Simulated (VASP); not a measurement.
VASP runs on Zr2Au (space group I4/mmm) share one base input (PBEsol GGA, plane waves, VASP's PBE PAW potentials (set 64)) and change the settings named in each case.

**INCAR**
```
ALGO = Normal
EDIFF = 1E-6
ENCUT = 300
GGA = PS
ISIF = 2
ISMEAR = -1
LASPH = .True.
LCHARG = .False.
LMAXMIX = 6
LREAL = .False.
LWAVE = .False.
NELM = 100
PREC = Accurate
SIGMA = 0.05
SYSTEM = Zr2Au
```

KPOINTS:
```
Automatic mesh
0
Gamma
10 10 10
0 0 0
```

**POSCAR**
```
Zr2Au
1
   -1.6501800000     1.6501800000     5.8254750000
    1.6501800000    -1.6501800000     5.8254750000
    1.6501800000     1.6501800000    -5.8254750000
Zr Au
2 1
Direct
  0.6597000000   0.6597000000   0.0000000000
  0.3403000000   0.3403000000   0.0000000000
  0.0000000000   0.0000000000   0.0000000000
```

POTCAR, in this order: Zr_sv Au (PBE.64 set). Program: vasp_std.

```tsv
change	E(σ→0) (eV/atom)	pressure (GPa)	largest force (eV/Å)	−TS (eV)
base run	-7.7907	-4.44	0.035	-0.0141
GGA removed, POTCAR Zr_sv Au (LDA.64 set)	-8.0877	…	0.057	-0.0149
GGA_COMPAT = .FALSE., LNONCOLLINEAR = .TRUE., LSORBIT = .TRUE., MAGMOM = 0.0 0.0 0.0 0.0 0.0 0.0 0.0 0.0 0.0, program vasp_ncl	-7.9445	-4.80	0.096	-0.0137
KPOINTS 6×6×6 Γ-centred mesh	-7.7908	-4.45	0.010	-0.0169
```

Question: One entry is withheld; supply it.

Answer: 
- GGA removed, POTCAR Zr_sv Au (LDA.64 set), pressure (GPa): -7.38

Energies of different potentials or functionals have different zeros.  Unless said otherwise, spin-orbit coupling is left out, though it shifts the bands of the heavy elements here. At 300 eV the pressure can carry a Pulay error. The force and −TS aren't converged with the k-mesh: going from 10×10×10 to 6×6×6 moves them more than going from PBEsol to LDA does.

Left out are runs that ran out of time, are held back, or changed the cell or the kind of run, fixed moments of cells without a moment, rows past the twelfth, gaps on odd meshes, pressures of charged cells and columns that move by less than the noise.

The structure comes from a computed database's Zr2Au entry (I4/mmm); how it stands against other phases isn't given here. The cell was not relaxed at this level.
